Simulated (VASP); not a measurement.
All values below come from PBE GGA with D3 dispersion (Becke-Johnson damping), VASP's PBE PAW potentials (set 64) (plane waves; VASP).

The input files of a VASP run:

### INCAR
```
SYSTEM = Bi slab of MoTe2/Bi
PREC = Normal
ENCUT = 350
EDIFF = 1E-5
NELM = 100
ALGO = Normal
LREAL = Auto
LASPH = .TRUE.
ISMEAR = 1
SIGMA = 0.1
GGA = PE
IVDW = 12
LMAXMIX = 4
LWAVE = .TRUE.
LCHARG = .FALSE.
NELMIN = 4
LDIPOL = .TRUE.
IDIPOL = 3
DIPOL = 0.5 0.5 0.5
SYMPREC = 1E-4
IBRION = 2
ISIF = 2
NSW = 70
EDIFFG = -0.03
```

### POSCAR
```
Bi slab of MoTe2/Bi
1
    9.3130440000     0.0000000000     0.0000000000
   -4.6565220000     8.0653330000     0.0000000000
    0.0000000000     0.0000000000    20.5504800000
Bi
16
Direct
  0.0000000000   0.0000000000   0.3649550000
  0.1666670000   0.3333330000   0.4426730000
  0.3333330000   0.1666670000   0.5573270000
  0.0000000000   0.0000000000   0.6350450000
  0.0000000000   0.5000000000   0.3649550000
  0.1666670000   0.8333330000   0.4426730000
  0.3333330000   0.6666670000   0.5573270000
  0.0000000000   0.5000000000   0.6350450000
  0.5000000000   0.0000000000   0.3649550000
  0.6666670000   0.3333330000   0.4426730000
  0.8333330000   0.1666670000   0.5573270000
  0.5000000000   0.0000000000   0.6350450000
  0.5000000000   0.5000000000   0.3649550000
  0.6666670000   0.8333330000   0.4426730000
  0.8333330000   0.6666670000   0.5573270000
  0.5000000000   0.5000000000   0.6350450000
```

KPOINTS:
```
Automatic mesh
0
gamma
3 3 1
0 0 0
```

POTCAR, in this order: Bi (PBE.64 set). Program: vasp_std.

The run wrote:

File OUTCAR:
```
 ion  position               nearest neighbor table
   1  0.000  0.000  0.365-  14 3.13   2 3.13   6 3.13
   2  0.167  0.333  0.443-  13 3.13   1 3.13   5 3.13   3 3.57  11 3.57   7 3.57
   3  0.333  0.167  0.557-   4 3.13  16 3.13  12 3.13   2 3.57  10 3.57   6 3.57
   4  0.000  0.000  0.635-   3 3.13  15 3.13  11 3.13
   5  0.000  0.500  0.365-  10 3.13   6 3.13   2 3.13
   6  0.167  0.833  0.443-   9 3.13   5 3.13   1 3.13   7 3.57  15 3.57   3 3.57
   7  0.333  0.667  0.557-   8 3.13  12 3.13  16 3.13   6 3.57  14 3.57   2 3.57
   8  0.000  0.500  0.635-   7 3.13  11 3.13  15 3.13
   9  0.500  0.000  0.365-   6 3.13  10 3.13  14 3.13
  10  0.667  0.333  0.443-   5 3.13   9 3.13  13 3.13  11 3.57   3 3.57  15 3.57
  11  0.833  0.167  0.557-  12 3.13   8 3.13   4 3.13  10 3.57   2 3.57  14 3.57
  12  0.500  0.000  0.635-  11 3.13   7 3.13   3 3.13
  13  0.500  0.500  0.365-   2 3.13  14 3.13  10 3.13
  14  0.667  0.833  0.443-   1 3.13  13 3.13   9 3.13  15 3.57   7 3.57  11 3.57
  15  0.833  0.667  0.557-  16 3.13   4 3.13   8 3.13  14 3.57   6 3.57  10 3.57
  16  0.500  0.500  0.635-  15 3.13   3 3.13   7 3.13
  LATTYP: Found a hexagonal cell.
 ALAT       =     9.3130440000
 C/A-ratio  =     2.2066340500
 Subroutine PRICEL returns following result:
  LATTYP: Found a hexagonal cell.
 ALAT       =     4.6565220000
 C/A-ratio  =     4.4132681001
 Subroutine GETGRP returns: Found 12 space group operations
The static configuration has the point symmetry D_3d.
The dynamic configuration has the point symmetry D_3d.
 Subroutine INISYM returns: Found 12 space group operations
 Subroutine IBZKPT returns following result:
 Found      3 irreducible k-points:

 Following reciprocal coordinates:
            Coordinates               Weight
  0.000000  0.000000  0.000000      1.000000
  0.333333 -0.000000  0.000000      6.000000
  0.333333  0.333333  0.000000      2.000000
   k-points           NKPTS =      3   k-points in BZ     NKDIM =      3   number of bands    NBANDS=     49
   number of dos      NEDOS =    301   number of ions     NIONS =     16
   total plane-waves  NPLWV = 221184
   dimension x,y,z NGX =    48 NGY =   48 NGZ =   96
...
```

OSZICAR:
```
       N       E                     dE             d eps       ncg     rms          rms(c)
DAV:   1     0.447930285907E+03    0.44793E+03   -0.18218E+04   294   0.821E+02
DAV:   2     0.826144368712E+01   -0.43967E+03   -0.43060E+03   444   0.158E+02
DAV:   3    -0.560960327302E+02   -0.64357E+02   -0.63776E+02   339   0.674E+01
DAV:   4    -0.604273780405E+02   -0.43313E+01   -0.43171E+01   451   0.173E+01
DAV:   5    -0.605606528217E+02   -0.13327E+00   -0.13309E+00   444   0.363E+00    0.673E+00
DAV:   6    -0.603887489594E+02    0.17190E+00   -0.35876E-01   404   0.157E+00    0.401E+00
DAV:   7    -0.602950642282E+02    0.93685E-01   -0.20400E-01   356   0.157E+00    0.450E-01
DAV:   8    -0.602923496640E+02    0.27146E-02   -0.18833E-02   468   0.378E-01    0.353E-01
DAV:   9    -0.602901639707E+02    0.21857E-02   -0.44705E-03   348   0.197E-01    0.120E-01
DAV:  10    -0.602887803839E+02    0.13836E-02   -0.32063E-03   364   0.132E-01    0.678E-02
DAV:  11    -0.602891002655E+02   -0.31988E-03   -0.96500E-04   388   0.740E-02    0.856E-02
DAV:  12    -0.602890421055E+02    0.58160E-04   -0.18276E-04   348   0.403E-02    0.355E-02
DAV:  13    -0.602891987316E+02   -0.15663E-03   -0.12449E-04   380   0.263E-02    0.100E-02
DAV:  14    -0.602893059805E+02   -0.10725E-03   -0.36194E-05   276   0.150E-02    0.979E-03
DAV:  15    -0.602893498949E+02   -0.43914E-04   -0.21086E-05   268   0.104E-02    0.611E-03
DAV:  16    -0.602894809026E+02   -0.13101E-03   -0.11474E-05   244   0.835E-03    0.380E-03
DAV:  17    -0.602895576677E+02   -0.76765E-04   -0.29084E-06   236   0.438E-03    0.192E-03
DAV:  18    -0.602896172959E+02   -0.59628E-04   -0.30277E-06   244   0.352E-03    0.120E-03
DAV:  19    -0.602896299220E+02   -0.12626E-04   -0.64704E-07   228   0.184E-03    0.698E-04
DAV:  20    -0.602896332140E+02   -0.32920E-05   -0.30758E-07   225   0.127E-03
   1 F= -.65020016E+02 E0= -.65019873E+02  d E =-.650200E+02
       N       E                     dE             d eps       ncg     rms          rms(c)
DAV:   1    -0.602946421004E+02   -0.50122E-02   -0.18544E-01   296   0.135E+00    0.949E-02
DAV:   2    -0.602957944629E+02   -0.11524E-02   -0.15083E-02   330   0.354E-01    0.405E-02
DAV:   3    -0.602957930255E+02    0.14374E-05   -0.47413E-04   420   0.707E-02    0.271E-02
DAV:   4    -0.602957915459E+02    0.14796E-05   -0.57843E-05   347   0.213E-02
   2 F= -.65029618E+02 E0= -.65028903E+02  d E =-.960139E-02
       N       E                     dE             d eps       ncg     rms          rms(c)
DAV:   1    -0.602934373828E+02    0.23556E-02   -0.20235E-01   296   0.142E+00    0.100E-01
DAV:   2    -0.602946869793E+02   -0.12496E-02   -0.16572E-02   330   0.370E-01    0.442E-02
DAV:   3    -0.602946842271E+02    0.27523E-05   -0.52127E-04   412   0.744E-02    0.305E-02
DAV:   4    -0.602946819533E+02    0.22738E-05   -0.66970E-05   347   0.228E-02
   3 F= -.65032102E+02 E0= -.65030880E+02  d E =-.120853E-01
       N       E                     dE             d eps       ncg     rms          rms(c)
DAV:   1    -0.602950560416E+02   -0.37181E-03   -0.16794E-03   312   0.128E-01    0.975E-03
DAV:   2    -0.602950680296E+02   -0.11988E-04   -0.11999E-04   329   0.332E-02    0.424E-03
DAV:   3    -0.602950701438E+02   -0.21142E-05   -0.29595E-06   174   0.627E-03    0.268E-03
DAV:   4    -0.602950741399E+02   -0.39961E-05   -0.21613E-06   174   0.416E-03
   4 F= -.65032162E+02 E0= -.65030984E+02  d E =-.121456E-01
       N       E                     dE             d eps       ncg     rms          rms(c)
DAV:   1    -0.602933876124E+02    0.16825E-02   -0.19381E-02   310   0.421E-01    0.326E-02
DAV:   2    -0.602935239909E+02   -0.13638E-03   -0.15411E-03   313   0.112E-01    0.174E-02
DAV:   3    -0.602935175628E+02    0.64281E-05   -0.38894E-05   273   0.235E-02    0.114E-02
DAV:   4    -0.602935183658E+02   -0.80299E-06   -0.96288E-06   175   0.106E-02
   5 F= -.65033175E+02 E0= -.65032040E+02  d E =-.101334E-02
       N       E                     dE             d eps       ncg     rms          rms(c)
DAV:   1    -0.602878876552E+02    0.56299E-02   -0.17404E-01   294   0.126E+00    0.975E-02
DAV:   2    -0.602891026868E+02   -0.12150E-02   -0.13927E-02   296   0.335E-01    0.511E-02
DAV:   3    -0.602890578774E+02    0.44809E-04   -0.38838E-04   369   0.710E-02    0.321E-02
DAV:   4    -0.602890592604E+02   -0.13830E-05   -0.69766E-05   371   0.233E-02
   6 F= -.65036422E+02 E0= -.65035418E+02  d E =-.426035E-02
       N       E                     dE             d eps       ncg     rms          rms(c)
DAV:   1    -0.602710215650E+02    0.18036E-01   -0.69642E-01   294   0.253E+00    0.195E-01
DAV:   2    -0.602758922528E+02   -0.48707E-02   -0.55770E-02   295   0.671E-01    0.104E-01
DAV:   3    -0.602757171619E+02    0.17509E-03   -0.15250E-03   370   0.141E-01    0.655E-02
DAV:   4    -0.602757201934E+02   -0.30315E-05   -0.28678E-04   394   0.471E-02    0.346E-02
DAV:   5    -0.602757376024E+02   -0.17409E-04   -0.16197E-05   187   0.159E-02    0.113E-02
DAV:   6    -0.602757377247E+02   -0.12230E-06   -0.15097E-05   174   0.145E-02
   7 F= -.65038513E+02 E0= -.65037769E+02  d E =-.635079E-02
```

### OUTCAR
```
------------------------ aborting loop because EDIFF is reached ----------------------------------------
 Edisp (eV)   -4.76277
  FORCE on cell =-STRESS in cart. coord.  units (eV):
  Direction    XX          YY          ZZ          XY          YZ          ZX
  --------------------------------------------------------------------------------------
  Total     -12.97098   -12.97098    -0.67593     0.00000     0.00000     0.00000
  in kB     -13.46317   -13.46317    -0.70157     0.00000     0.00000     0.00000
  external pressure =       -9.21 kB  Pullay stress =        0.00 kB
  volume of cell :     1543.60
      direct lattice vectors                 reciprocal lattice vectors
     9.313044000  0.000000000  0.000000000     0.107376278  0.061993721  0.000000000
    -4.656522000  8.065333000  0.000000000     0.000000000  0.123987441  0.000000000
     0.000000000  0.000000000 20.550480000     0.000000000  0.000000000  0.048660664
 POSITION                                       TOTAL-FORCE (eV/Angst)
 -----------------------------------------------------------------------------------
      9.31304      0.00000      7.53500        -0.000000      0.000000      0.023901
      0.00000      2.68844      9.10722        -0.000000      0.000000     -0.013847
      2.32826      1.34422     11.44326         0.000000      0.000000      0.013847
      4.65652      8.06533     13.01548        -0.000000     -0.000000     -0.023901
      6.98478      4.03267      7.53500         0.000000      0.000000      0.023901
     -2.32826      6.72111      9.10722         0.000000      0.000000     -0.013847
     -0.00000      5.37689     11.44326         0.000000     -0.000000      0.013847
      6.98478      4.03267     13.01548        -0.000000     -0.000000     -0.023901
      4.65652      0.00000      7.53500        -0.000000      0.000000      0.023901
      4.65653      2.68844      9.10722        -0.000000      0.000000     -0.013847
      6.98478      1.34422     11.44326         0.000000     -0.000000      0.013847
      4.65652      0.00000     13.01548        -0.000000     -0.000000     -0.023901
      2.32826      4.03267      7.53500        -0.000000      0.000000      0.023901
      2.32827      6.72111      9.10722        -0.000000      0.000000     -0.013847
      4.65652      5.37689     11.44326        -0.000000     -0.000000      0.013847
      2.32826      4.03267     13.01548        -0.000000     -0.000000     -0.023901
 -----------------------------------------------------------------------------------
    total drift:                                0.000000      0.000000      0.000000
  FREE ENERGIE OF THE ION-ELECTRON SYSTEM (eV)
  ---------------------------------------------------
  free  energy   TOTEN  =       -65.0385126153 eV

  energy  without entropy=      -65.0362832015  energy(sigma->0) =      -65.03776948

 reached required accuracy - stopping structural energy minimisation
```
(Selected blocks of OUTCAR.)

CONTCAR:
```
Bi slab of MoTe2/Bi
   1.00000000000000
     9.3130439999999997    0.0000000000000000    0.0000000000000000
    -4.6565219999999998    8.0653330000000008    0.0000000000000000
     0.0000000000000000    0.0000000000000000   20.5504800000000003
  Bi
    16
Direct
     1.0000000000000000    0.0000000000000000    0.3666582913283809
     0.1666669999999968    0.3333330000000032    0.4431633173756306
     0.3333330000000032    0.1666669999999968    0.5568366826243695
     1.0000000000000000    1.0000000000000000    0.6333417086716190
     1.0000000000000000    0.5000000000000000    0.3666582913283809
     0.1666669999999968    0.8333330000000032    0.4431633173756306
     0.3333330000000032    0.6666669999999968    0.5568366826243695
     1.0000000000000000    0.5000000000000000    0.6333417086716190
     0.5000000000000000    0.0000000000000000    0.3666582913283809
     0.6666669999999968    0.3333330000000032    0.4431633173756306
     0.8333330000000032    0.1666669999999968    0.5568366826243695
     0.5000000000000000    0.0000000000000000    0.6333417086716190
     0.5000000000000000    0.5000000000000000    0.3666582913283809
     0.6666669999999968    0.8333330000000032    0.4431633173756306
     0.8333330000000032    0.6666669999999968    0.5568366826243695
     0.5000000000000000    0.5000000000000000    0.6333417086716190
```

### OUTCAR
```
 val. band max:       -1.0523213316   @ k =   0.0000   0.0000   0.0000

 cond. band min:      -0.2679254460   @ k =   0.3333  -0.0000   0.0000


 Fermi energy:        -1.0447797593

 k-point     1 :       0.0000    0.0000    0.0000
  band No.  band energies     occupation
      1     -13.1755      2.00000
      2     -12.5508      2.00000
      3     -11.7379      2.00000
      4     -11.7379      2.00000
      5     -11.7379      2.00000
      6     -11.6502      2.00000
      7     -11.6502      2.00000
      8     -11.6502      2.00000
      9     -10.7305      2.00000
     10     -10.7305      2.00000
     11     -10.7304      2.00000
     12     -10.2814      2.00000
     13     -10.2814      2.00000
     14     -10.2813      2.00000
     15      -9.7603      2.00000
     16      -8.6981      2.00000
     17      -4.4302      2.00000
     18      -4.4302      2.00000
     19      -4.4302      2.00000
     20      -3.1228      2.00000
     21      -3.1228      2.00000
     22      -3.1228      2.00000
     23      -3.0180      2.00000
     24      -3.0180      2.00000
     25      -3.0180      2.00000
     26      -2.7181      2.00000
     27      -2.7181      2.00000
     28      -2.7181      2.00000
     29      -2.2320      2.00000
     30      -2.2320      2.00000
     31      -2.2320      2.00000
     32      -1.7563      2.00000
     33      -1.7563      2.00000
     34      -1.7562      2.00000
     35      -1.7444      2.00000
     36      -1.7434      2.00000
     37      -1.7434      2.00000
     38      -1.4153      2.00000
     39      -1.4152      2.00000
     40      -1.0660      1.35099
     41      -1.0523      1.12724
     42      -0.1736     -0.00000
     43      -0.1736     -0.00000
     44      -0.1736     -0.00000
     45       0.5981     -0.00000
     46       0.5981     -0.00000
     47       0.7324     -0.00000
     48       1.0318      0.00000
     49       1.0318      0.00000

 k-point     2 :       0.3333   -0.0000    0.0000
...
```

Unless said otherwise, spin-orbit coupling is left out, though it shifts the bands of the heavy elements here.

The cell is a thin slab with vacuum, built from Bi (a7). Its in-plane lattice is stretched to match MoTe2 and held fixed, so only the atoms relax and the in-plane stress remains. Two bands at Γ lie closer together than the 0.1 eV smearing width and are both partly filled, so the printed band edges don't bound a gap. This coarse mesh and smearing can't tell a metal from a semiconductor with a tiny gap.
